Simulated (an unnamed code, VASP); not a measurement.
# Ti2NO2 in two plane-wave programs, part 2 of 2

One calculation is typed for both programs; each brings its own data sets. How far apart do they land? The cell is taken from a series of runs on this material, whose earlier steps may have relaxed, scaled, displaced or heated it; both programs get it as it stands.

VASP 6.6.1 and the unnamed code.

So far: The structure; VASP: zone-centre phonons, PBEsol.

### Step 2. VASP: zone-centre phonons, PBEsol (continued)

Level of this step: PBEsol, no spin polarisation; plane waves and PAW (N, Ti_sv, O) (VASP).

Numbers of over 12 decimals in the logs are rounded to 6 here.

Parts of OUTCAR (step 2):

```text
ion  position               nearest neighbor table
   1  0.000  0.000  0.307-   3 2.06   2 2.06   3 2.16   2 2.16   3 2.16   2 2.16
   2  0.364  0.682  0.345-   4 1.91   4 1.91   4 2.05   1 2.06   1 2.16   1 2.16
   3  0.636  0.318  0.268-   5 1.91   5 1.91   5 2.05   1 2.06   1 2.16   1 2.16
   4  0.653  0.327  0.374-   2 1.91   2 1.91   2 2.05
   5  0.347  0.673  0.240-   3 1.91   3 1.91   3 2.05

  LATTYP: Found a base centered orthorhombic cell.
 ALAT       =     2.9857085944
 B/A-ratio  =     1.7192215798
 C/A-ratio  =    10.9186810999

 Subroutine GETGRP returns: Found  4 space group operations
 (whereof  2 operations were pure point group operations)

The static configuration has the point symmetry C_1h.
 The point group associated with its full space group is C_2h.

 Found     57 irreducible k-points:

   k-points           NKPTS =     57   k-points in BZ     NKDIM =     57   number of bands    NBANDS=     26

   dimension x,y,z NGX =    24 NGY =   24 NGZ =  270
   dimension x,y,z NGXF=    48 NGYF=   48 NGZF=  540

   ENCUT  =  600.0 eV  44.10 Ry    6.64 a.u.   5.93  5.96 65.11*2*pi/ulx,y,z

   NELECT =      41.0000    total number of electrons

 k-points in reciprocal lattice and weights: Automatic mesh
   0.00000000  0.00000000  0.00000000       0.005
   0.07142857 -0.00000000  0.00000000       0.010
   0.14285714 -0.00000000  0.00000000       0.010
   0.21428571 -0.00000000  0.00000000       0.010
   0.28571429  0.00000000  0.00000000       0.010
   0.35714286  0.00000000  0.00000000       0.010
   0.42857143 -0.00000000  0.00000000       0.010
   0.50000000  0.00000000  0.00000000       0.005
   0.00000000  0.07142857  0.00000000       0.020
[...]
0.14285714  0.50000000  0.00000000       0.020
   0.21428571  0.50000000  0.00000000       0.020

 average (electrostatic) potential at core
       1 -72.2041       2 -84.7118       3 -84.7118       4 -78.9613       5 -78.9613

 POSITION                                       TOTAL-FORCE (eV/Angst)
 -----------------------------------------------------------------------------------
      0.00000      0.00000     10.00000         0.000000     -0.000000      0.000000
      0.06181      1.75949     11.25566        -0.010483     -0.006052     -0.021559
      1.41445      0.81664      8.74434         0.010483      0.006052      0.021559
      1.45192      0.83827     12.18528         0.009920      0.005727      0.054582
      0.02435      1.73786      7.81472        -0.009920     -0.005727     -0.054582
 -----------------------------------------------------------------------------------
    total drift:                                0.000005      0.000003     -0.000083

 Eigenvectors and eigenvalues of the dynamical matrix
 ----------------------------------------------------

   1 f  =   19.833554 THz   124.617897 2PiTHz  661.576158 cm-1    82.024953 meV
             X         Y         Z           dx          dy          dz
      0.000000  0.000000 10.000000    -0.235701   -0.136082    0.813411
      0.061814  1.759488 11.255658     0.068585    0.039597   -0.314537
      1.414454  0.816635  8.744342     0.068585    0.039597   -0.314537
      1.451918  0.838265 12.185284    -0.008559   -0.004942    0.163833
      0.024350  1.737858  7.814716    -0.008559   -0.004942    0.163833

   2 f  =   18.338434 THz   115.223778 2PiTHz  611.704311 cm-1    75.841634 meV
             X         Y         Z           dx          dy          dz
      0.000000  0.000000 10.000000     0.145920    0.084247    0.444763
      0.061814  1.759488 11.255658     0.016349    0.009439    0.211482
      1.414454  0.816635  8.744342     0.016349    0.009439    0.211482
      1.451918  0.838265 12.185284    -0.096367   -0.055638   -0.573964
      0.024350  1.737858  7.814716    -0.096367   -0.055638   -0.573964

   3 f  =   17.712898 THz   111.293420 2PiTHz  590.838675 cm-1    73.254626 meV
             X         Y         Z           dx          dy          dz
      0.000000  0.000000 10.000000    -0.000000   -0.000000   -0.000000
      0.061814  1.759488 11.255658    -0.032397   -0.018704    0.407977
      1.414454  0.816635  8.744342     0.032397    0.018704   -0.407977
      1.451918  0.838265 12.185284     0.014837    0.008566   -0.576075
      0.024350  1.737858  7.814716    -0.014837   -0.008566    0.576075

   4 f  =   16.057475 THz   100.892091 2PiTHz  535.619713 cm-1    66.408351 meV
             X         Y         Z           dx          dy          dz
      0.000000  0.000000 10.000000     0.770294    0.444729    0.151045
      0.061814  1.759488 11.255658    -0.128707   -0.074309   -0.136068
      1.414454  0.816635  8.744342    -0.128707   -0.074309   -0.136068
      1.451918  0.838265 12.185284    -0.137599   -0.079443    0.164857
      0.024350  1.737858  7.814716    -0.137599   -0.079443    0.164857

   5 f  =   14.686794 THz    92.279848 2PiTHz  489.898713 cm-1    60.739672 meV
             X         Y         Z           dx          dy          dz
      0.000000  0.000000 10.000000     0.331081   -0.573450    0.000000
      0.061814  1.759488 11.255658     0.059711   -0.103422   -0.000000
      1.414454  0.816635  8.744342     0.059711   -0.103422   -0.000000
      1.451918  0.838265 12.185284    -0.258122    0.447081    0.000000
      0.024350  1.737858  7.814716    -0.258122    0.447081    0.000000

   6 f  =   11.504296 THz    72.283621 2PiTHz  383.741993 cm-1    47.577922 meV
             X         Y         Z           dx          dy          dz
      0.000000  0.000000 10.000000     0.340091   -0.589054   -0.000000
      0.061814  1.759488 11.255658    -0.192446    0.333326   -0.000000
      1.414454  0.816635  8.744342    -0.192446    0.333326   -0.000000
      1.451918  0.838265 12.185284     0.173591   -0.300669    0.000000
      0.024350  1.737858  7.814716     0.173591   -0.300669    0.000000

   7 f  =   11.300042 THz    71.000258 2PiTHz  376.928827 cm-1    46.733197 meV
             X         Y         Z           dx          dy          dz
      0.000000  0.000000 10.000000    -0.075825   -0.043778   -0.137986
      0.061814  1.759488 11.255658     0.316634    0.182809    0.001839
      1.414454  0.816635  8.744342     0.316634    0.182809    0.001839
      1.451918  0.838265 12.185284    -0.511799   -0.295487    0.060962
      0.024350  1.737858  7.814716    -0.511799   -0.295487    0.060962

   8 f  =   11.136739 THz    69.974192 2PiTHz  371.481611 cm-1    46.057829 meV
             X         Y         Z           dx          dy          dz
      0.000000  0.000000 10.000000     0.000000   -0.000000    0.000000
      0.061814  1.759488 11.255658     0.081590   -0.141318    0.000000
      1.414454  0.816635  8.744342    -0.081590    0.141318   -0.000000
      1.451918  0.838265 12.185284    -0.344010    0.595843    0.000000
      0.024350  1.737858  7.814716     0.344010   -0.595843   -0.000000

   9 f  =    9.415521 THz    59.159464 2PiTHz  314.067978 cm-1    38.939449 meV
             X         Y         Z           dx          dy          dz
      0.000000  0.000000 10.000000    -0.000000    0.000000    0.000000
      0.061814  1.759488 11.255658     0.170323    0.098336   -0.189893
      1.414454  0.816635  8.744342    -0.170323   -0.098336    0.189893
      1.451918  0.838265 12.185284    -0.546147   -0.315318   -0.166009
      0.024350  1.737858  7.814716     0.546147    0.315318    0.166009

  10 f  =    8.658476 THz    54.402809 2PiTHz  288.815673 cm-1    35.808564 meV
             X         Y         Z           dx          dy          dz
      0.000000  0.000000 10.000000     0.000000    0.000000   -0.000000
      0.061814  1.759488 11.255658     0.004201    0.002426    0.540428
      1.414454  0.816635  8.744342    -0.004201   -0.002426   -0.540428
      1.451918  0.838265 12.185284    -0.225037   -0.129925    0.374689
      0.024350  1.737858  7.814716     0.225037    0.129925   -0.374689

  11 f  =    4.873323 THz    30.619994 2PiTHz  162.556569 cm-1    20.154437 meV
             X         Y         Z           dx          dy          dz
      0.000000  0.000000 10.000000    -0.000000    0.000000   -0.000000
      0.061814  1.759488 11.255658    -0.587301   -0.339079   -0.073709
      1.414454  0.816635  8.744342     0.587301    0.339079    0.073709
      1.451918  0.838265 12.185284    -0.160816   -0.092847   -0.013686
      0.024350  1.737858  7.814716     0.160816    0.092847    0.013686

  12 f  =    2.678445 THz    16.829164 2PiTHz   89.343294 cm-1    11.077152 meV
             X         Y         Z           dx          dy          dz
      0.000000  0.000000 10.000000    -0.000000    0.000000   -0.000000
      0.061814  1.759488 11.255658    -0.344010    0.595843   -0.000000
      1.414454  0.816635  8.744342     0.344010   -0.595843    0.000000
      1.451918  0.838265 12.185284    -0.081590    0.141318   -0.000000
      0.024350  1.737858  7.814716     0.081590   -0.141318    0.000000

  13 f/i=    0.001463 THz     0.009191 2PiTHz    0.048791 cm-1     0.006049 meV
             X         Y         Z           dx          dy          dz
      0.000000  0.000000 10.000000    -0.163752   -0.094542   -0.250930
      0.061814  1.759488 11.255658    -0.302942   -0.174904   -0.464114
      1.414454  0.816635  8.744342    -0.302942   -0.174904   -0.464114
      1.451918  0.838265 12.185284    -0.175139   -0.101116   -0.268282
      0.024350  1.737858  7.814716    -0.175139   -0.101116   -0.268282

  14 f/i=    0.003883 THz     0.024399 2PiTHz    0.129528 cm-1     0.016059 meV
             X         Y         Z           dx          dy          dz
      0.000000  0.000000 10.000000     0.157237   -0.272343    0.000000
      0.061814  1.759488 11.255658     0.290516   -0.503188    0.000000
      1.414454  0.816635  8.744342     0.290516   -0.503188    0.000000
      1.451918  0.838265 12.185284     0.168045   -0.291062    0.000000
      0.024350  1.737858  7.814716     0.168045   -0.291062    0.000000

  15 f/i=    0.006666 THz     0.041884 2PiTHz    0.222357 cm-1     0.027569 meV
             X         Y         Z           dx          dy          dz
      0.000000  0.000000 10.000000     0.217338    0.125480   -0.189017
      0.061814  1.759488 11.255658     0.401786    0.231971   -0.349888
      1.414454  0.816635  8.744342     0.401786    0.231971   -0.349888
      1.451918  0.838265 12.185284     0.232583    0.134282   -0.202125
      0.024350  1.737858  7.814716     0.232583    0.134282   -0.202125

 ELASTIC MODULI CONTR FROM IONIC RELAXATION (kBar)
 Direction    XX          YY          ZZ          XY          YZ          ZX
 --------------------------------------------------------------------------------
 XX        -379.2003    -22.7916   -276.0527    141.8560     59.1284      8.9401
 YY         -22.7916   -523.0616   -278.3030    -17.2684    -64.0346    -23.7147
 ZZ        -276.0527   -278.3030   -663.4661      1.9488      4.3577      7.6442
 XY         141.8560    -17.2684      1.9488    -98.8258    -12.5283     67.1379
 YZ          59.1284    -64.0346      4.3577    -12.5283   -274.1942     -0.5089
 ZX           8.9401    -23.7147      7.6442     67.1379     -0.5089   -344.3872
 --------------------------------------------------------------------------------
```

This run has no spin polarisation, so a moment on Ti, if there is one, isn't seen. Its electron count is odd, so without a moment it is a metal by construction.

### Step 3. The unnamed code: zone-centre phonons, PBEsol

The unnamed code runs on its default PAW (the set named soft_2) files.

The same cell, functional, mesh and smearing now go to the unnamed code, which takes its cutoff from its data sets.

Input file input.yaml:

```yaml
crystal:
  lattice:
    - [2.9691223306, -0.0095760839, 0.0]
    - [-1.4928542972, 2.5856994911, 0.0]
    - [0.0, 0.0, 32.6]
  atoms:
    - { symbol: "N", position: [0.0, 0.0, 0.3067484663] }
    - { symbol: Ti, position: [0.3636311636, 0.6818155818, 0.345265581] }
    - { symbol: Ti, position: [0.6363688364, 0.3181844182, 0.2682313516] }
    - { symbol: O, position: [0.6532240366, 0.3266120183, 0.3737817192] }
    - { symbol: O, position: [0.3467759634, 0.6733879817, 0.2397152134] }
  periodic: [true, true, false]
kpoints:
  mp_grid: { grid: [14, 14, 1] }
hamiltonian:
  xc: pbesol
scf:
  occupations: { method: methfessel_paxton, width: 0.15 }
output:
  eigenvalues: true
phonons:
  method: dfpt
```

Run with:

```sh
> dft run input.yaml --threads 8 --pin off --max-ram 14336MiB --backend cpu --events-out ev --progress --plain --runs-dir out
```

What it wrote:

```text
Warning: crystal.symmetry: narrowed to the stabiliser of the run's FFT grids — unitary ops 4 → 2. A phonons.method: dfpt run fills in the rows of the dynamical matrix that it does not solve by its symmetry operations, which is exact only for operations that map its FFT grids onto themselves: filled in by any other, the frequencies could depend on the order in which like atoms are typed, or, by more than the grids' own error, on where the crystal sits among the grids' points. Excluded: 2 operations. The run can therefore solve more perturbations, solve them on more k-points, or both, and cost more. [rest of the remark cut]
Engine: dft, aarch64-unknown-linux-gnu
Pseudopotentials: kind: paw
Pseudopotential: N, paw, valence charge 5, recommended cutoff 420 eV (normal), N.paw
Pseudopotential: Ti, paw, valence charge 12, recommended cutoff 420 eV (normal), Ti.paw
Pseudopotential: O, paw, valence charge 6, recommended cutoff 420 eV (normal), O.paw
Functional definition: PBEsol
  exchange = pbesol_x
  correlation = pbesol_c
Crystal: 5 atoms, lattice volume = 249.813 Å³
Basis set: ecut = 420 eV, 4753 PW (Γ), exchange–correlation on 40×40×450 points (8 copies of the dense FFT grid, shifted against one another)
Bands: 26, of which v1, the nominal top of the filled ones, is band 21 counted from 1 (20 counted from 0)
Symmetry: 4 space group operations
k-points: 100 of 196 (irreducible under 1 space group operation, time reversal used)
Non-local potential: N, projectors of the file, l = 0: 2, l = 1: 2, l = 2: 1
Non-local potential: Ti, projectors of the file, l = 0: 3, l = 1: 2, l = 2: 3, l = 3: 1
Non-local potential: O, projectors of the file, l = 0: 2, l = 1: 2, l = 2: 1
PAW form: soft (Blöchl's): semilocal exchange-correlation on the pseudo side does not see the compensation charge
PAW frozen core: N, regenerated for the run's functional, and the local potential with it (the file was generated under x = pbe(κ = 0.804, μ = 0.219515), c = pbe(β = 0.066725))
PAW frozen core: Ti, regenerated for the run's functional, and the local potential with it (the file was generated under x = pbe(κ = 0.804, μ = 0.219515), c = pbe(β = 0.066725))
PAW frozen core: O, regenerated for the run's functional, and the local potential with it (the file was generated under x = pbe(κ = 0.804, μ = 0.219515), c = pbe(β = 0.066725))
PAW one-centre angular grid: N, 110 points (default); XC on 64 Gauss nodes
PAW one-centre angular grid: Ti, 590 points (default); XC on 64 Gauss nodes
PAW one-centre angular grid: O, 110 points (default); XC on 64 Gauss nodes
Initial density: superposition of atomic densities (neutral atoms: chi_scale 0, normalization atom), corrected by the library's trained network
Initial wavefunctions: pseudopotential atomic-orbital guess
Functional: x = pbesol(κ = 0.804, μ = 0.123457), c = pbesol(β = 0.046)
SCF iter   1: F=—  HF=-6455.491136 eV  |F-HF|=—  |Δ(HF+E_count)|=         —  Δρ=8.55e-3  dr2=1.79e-1  ethr=1.77e-3  ⟨swp⟩=9.8  Hψ=17471  notcnv=0
preconditioner: auto → LDOS  [metal: Δε(μ)=0.002 eV  Ē_g=9.253 eV  σ=0.150 eV  W_gap=0.01  n_scr=20 (ndim 8)  ℏωp=11.7 eV  f_vac=0.779  D(μ)=2.00/eV (n_scr^D=12)  β→1.0]
SCF iter   2: F=—  HF=-6455.494874 eV  |F-HF|=—  |Δ(HF+E_count)|=   3.74e-3  S|Δr|=    0.00e0  Δρ=8.90e-3  dr2=1.99e-1  ethr=4.36e-4  ⟨swp⟩=3.4  Hψ=6657  notcnv=0  defer=83
SCF iter   3: F=—  HF=-6455.452784 eV  |F-HF|=—  |Δ(HF+E_count)|=   4.21e-2  S|Δr|=    0.00e0  Δρ=9.54e-4  dr2=2.38e-3  ethr=4.36e-4  ⟨swp⟩=2.5  Hψ=4402  notcnv=0  defer=83
SCF iter   4: F=—  HF=-6455.452333 eV  |F-HF|=—  |Δ(HF+E_count)|=   4.50e-4  S|Δr|=    0.00e0  Δρ=2.35e-4  dr2=8.60e-5  ethr=5.80e-6  ⟨swp⟩=3.9  Hψ=6101  notcnv=0  defer=80
SCF iter   5: F=—  HF=-6455.452366 eV  |F-HF|=—  |Δ(HF+E_count)|=   3.26e-5  S|Δr|=    0.00e0  Δρ=5.37e-5  dr2=4.03e-6  ethr=2.10e-7  ⟨swp⟩=3.3  Hψ=5710  notcnv=0  defer=80
SCF iter   6: F=—  HF=-6455.452374 eV  |F-HF|=—  |Δ(HF+E_count)|=   7.66e-6  S|Δr|=    0.00e0  Δρ=1.19e-5  dr2=1.81e-7  ethr=9.83e-9  ⟨swp⟩=3.3  Hψ=5784  notcnv=0  defer=25
SCF iter   7: F=—  HF=-6455.452375 eV  |F-HF|=—  |Δ(HF+E_count)|=   1.08e-6  S|Δr|=    0.00e0  Δρ=2.65e-6  dr2=7.27e-9  ethr=4.42e-10  ⟨swp⟩=3.8  Hψ=6174  notcnv=0  defer=25
SCF iter   8: F=—  HF=-6455.452375 eV  |F-HF|=—  |Δ(HF+E_count)|=   1.67e-7  S|Δr|=    0.00e0  Δρ=5.64e-7  dr2=6.57e-10  ethr=1.77e-11  ⟨swp⟩=3.2  Hψ=5840  notcnv=0  defer=25
SCF iter   9: F=—  HF=-6455.452375 eV  |F-HF|=—  |Δ(HF+E_count)|=   9.57e-9  S|Δr|=    0.00e0  Δρ=1.22e-7  dr2=2.87e-11  ethr=1.60e-12  ⟨swp⟩=3.5  Hψ=6016  notcnv=0  defer=25
SCF iter  10: F=-6455.452375 eV  HF=-6455.452375 eV  |F-HF|=2.10e-10  |Δ(HF+E_count)|=  8.39e-10  S|Δr|=    0.00e0  Δρ=2.82e-8  dr2=1.67e-12  ethr=1.00e-12  ⟨swp⟩=18.6  Hψ=21050  notcnv=0
SCF 1 converged in 10 iterations: F = -6455.452375 eV  dr2 = 1.67e-12
  greatest PAW one-centre occupation: 0.999 electrons in one spin orbital (limit 2), on the Ti atom at site 2 (counted from 0), in its partial waves of l = 0
DFPT response loops at Γ: preconditioner auto → none (partly filled bands, converged f_vac=0.778); β = 0.50; Broyden in place of MSR1
SCF converged after 10 iterations
Stability not checked: this state was not tested for a lower state beside it, because cold or Methfessel-Paxton smearing, or corrected tetrahedra, fill the levels in a way that the test cannot read (fill_not_monotonic; see scf.lower_state_search)
Free energy (F): -6455.452375 eV
Harris-Foulkes:  -6455.452375 eV  (|F-HF|=2.10e-10)
Internal energy: -6455.452214 eV  (E = F + TS)
E sigma→0 (E₀):  -6455.452335 eV
Entropy (-TS):   -0.000161 eV (-0.032 meV/atom)
Fermi energy:    -5.610037 eV
Step filling:    the computed levels leave a gap of 0.0000 eV = 0.0 smearing widths at the electron count; against every level under it full and every level over it empty, smearing changes F+E_penalty+E_count by +0.231 meV and its σ→0 estimate by +0.272 meV
--- Per-component energies (eV) ---
  E_band       = -1069.978015
  E_kinetic    = 1029.038264
  E_local      = -127829.644625  (includes V_loc(G=0)·N_el)
  E_nonlocal   = 153.869763
  E_hartree    = 63256.900147
  E_xc         = -402.013557
  E_vxc        = -510.512286  (∫ρ·V_xc dr)
  E_paw        = -2468.949550  (= ΣΔE_a)
  E_vpaw       = -426.534662  (= ΣTr[D̂ρ^β])
  E_aug_tail   = 0.005172  (compensation charges beyond the density's cutoff)
  E_ewald      = 59804.964730
  E_core_change = 0.377443  (= ΣΔE_core)
  E_smearing   = -0.000161  (= −TS)
  E_closure    = -0.000000  (closes the sum)
  Σ components = -6455.452375   (vs F -6455.452375, Δ=0.00e0)
--- Band table (eV; the first three rows and the last of 100) ---
  k-point 0: bands = [... 17 lower, -8.5027, -8.1053, -7.9609, -5.7484, -5.4010, -4.8283, -4.5841, -4.4083, ... 1 higher]
  k-point 1: bands = [... 17 lower, -8.4832, -8.3197, -8.1975, -5.6546, -5.3589, -4.8125, -4.4708, -4.3361, ... 1 higher]
  k-point 2: bands = [... 17 lower, -9.2333, -8.6636, -8.1716, -5.7525, -5.1099, -4.6439, -4.3384, -4.0716, ... 1 higher]
  k-point 99: bands = [... 17 lower, -10.0331, -9.1906, -9.0038, -6.1810, -4.5275, -3.9878, -3.9119, -3.6023, ... 1 higher]
--- Phonons (Γ-DFPT): 10 representative perturbations + reference, on 100 of 196 k-points (Σ response iterations 58) ---
  ASR residual: 5.473e-5 → 0.000e0 eV/Å²; symmetrization residual: 7.161e-6 eV/Å²
  The last average, over the group as it would stand without the narrowing to the FFT grids, took up to 6.982e-6 eV/Å² of the zone centre's force constants
  ASR residual per site (eV/Å²): 5.47e-5 2.31e-5 3.54e-5 2.25e-5 1.89e-5
  Γ frequencies (cm⁻¹): 0.00 0.00 0.00 86.97 161.10 288.27 309.27 363.29 373.00 378.79 485.76 532.23 589.81 604.88 658.73
  non-analytic LO–TO correction: not included (Born effective charges unavailable; polar crystals: no LO–TO splitting at Γ)
```

The job ended after 2.1 min (8 threads of Arm Neoverse V2, shared host).

### Step 4. Comparison

Known differences besides the potentials themselves: the unnamed code cuts the interaction across the vacuum, VASP repeats the sheet without a dipole correction; the cutoff is 420 eV in the unnamed code and 600 eV in VASP; the unnamed code makes its cores anew for this functional, VASP keeps those of its PBE data sets. Total energies have different zeros and are not compared.

Compared:

| quantity | unnamed code | VASP | difference |
| --- | --- | --- | --- |
| optical mode 1 (cm⁻¹) | 87.0 | 89.3 | -2.66 % |
| optical mode 2 (cm⁻¹) | 161.1 | 162.6 | -0.90 % |
| optical mode 3 (cm⁻¹) | 288.3 | 288.8 | -0.19 % |
| optical mode 4 (cm⁻¹) | 309.3 | 314.1 | -1.53 % |
| optical mode 5 (cm⁻¹) | 363.3 | 371.5 | -2.21 % |
| optical mode 6 (cm⁻¹) | 373.0 | 376.9 | -1.04 % |
| optical mode 7 (cm⁻¹) | 378.8 | 383.7 | -1.29 % |
| optical mode 8 (cm⁻¹) | 485.8 | 489.9 | -0.84 % |
| optical mode 9 (cm⁻¹) | 532.2 | 535.6 | -0.63 % |
| optical mode 10 (cm⁻¹) | 589.8 | 590.8 | -0.17 % |
| optical mode 11 (cm⁻¹) | 604.9 | 611.7 | -1.12 % |
| optical mode 12 (cm⁻¹) | 658.7 | 661.6 | -0.43 % |

Modes are paired by rising frequency, not by their patterns, so a pair may set unlike modes beside each other; they are those without the splitting of longitudinal modes. Where the cell holds vacuum, a pressure given here is an average over it and none of the material.

### Step 5. Summary of results

```yaml
r_m_s_difference_of_the_optical_zone_centre_modes_each_program_s_sorted_by_frequency_zone_centre_phonons_pbesol: 4.3 cm⁻¹
difference_in_optical_mode_1_zone_centre_phonons_pbesol: -2.7 %
```

In words: The r.m.s. difference of the optical zone-centre modes, each program's sorted by frequency is 4.3 cm⁻¹ (zone-centre phonons, PBEsol). Among the rows given in per cent, the largest difference of the zone-centre phonons, PBEsol pair is in optical mode 1, -2.7 %. How closely two codes agree says nothing of how well the functional describes the real material.

[Lines on the potential files, build, host, timing and source positions are cut from VASP's logs without a mark.]

[Logs are printed without paths, hosts, clocks, repeated set-up lines and the standing remarks that a program may print on its own settings, such as how far it seeks lower states.]

[Hosts, paths, dates, database ids (printed as entryN), source tags and the programs' standing remarks are cut or masked in the printed files.]

[VASP runs that did not converge can be left out without a line of their own.]
